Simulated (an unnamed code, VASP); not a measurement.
NbB5 in VASP and in the unnamed code

```
CELL_PARAMETERS angstrom
4.22401 0.00000 0.00000
-2.11201 3.65810 0.00000
0.00000 0.00000 2.94217
ATOMIC_POSITIONS crystal
Nb 0.00000 0.00000 0.00000
B 0.00000 0.50000 0.50000
B 0.33333 0.66667 0.00000
B 0.66667 0.33333 0.00000
B 0.50000 0.00000 0.50000
B 0.50000 0.50000 0.50000
```

Change from the starting cell: species swapped into the SrCu5 type (P6/mmm, No. 191).

Alike in both runs: functional PBE; k mesh 6 × 6 × 6; occupations gaussian, width 0.1 eV; no spin polarisation.

The unnamed code relaxed the structure, and its values are those at the end. VASP's run is a single point on that final structure, the one shown.

|  | VASP | unnamed code |
| --- | --- | --- |
| version | VASP 6.6.1 | unnamed code |
| potentials or method | VASP PAW PBE potentials, release 64 (Nb_sv, B) | scalar-relativistic, plane waves, PAW |
| plane-wave cutoff (eV) | 520 | 420 |
| valence electrons in the cell | 28 | 28 |

The unnamed code gave:

| Item | Value |
| --- | --- |
| gap on the k mesh at the Fermi level (eV) | none |
| pressure (GPa) | -0.2 |

Which values does VASP return?

gap on the k mesh at the Fermi level (eV): none; pressure (GPa): -0.4.

A gap of «none» marks a metal or a gap that the smearing closes.

Time and hardware:

|  | VASP | unnamed code |
| --- | --- | --- |
| wall time | not given | 14 s |
| run on | 1 core | 1 thread |
| processor | Intel Xeon 6975P-C (Granite Rapids) | Arm Neoverse V1 |
| launch command | `mpirun -np 1 vasp_std > vasp.out` | `dft run input.yaml --threads 1 --pin off --max-ram 2048MiB --backend cpu --events-out ev --progress --plain --runs-dir out` |

Each run was timed once on a shared host, so it is rough. The unnamed code's time covers its whole relaxation, of 6 steps. The unnamed code was a development build. These times show the scale of the cost.
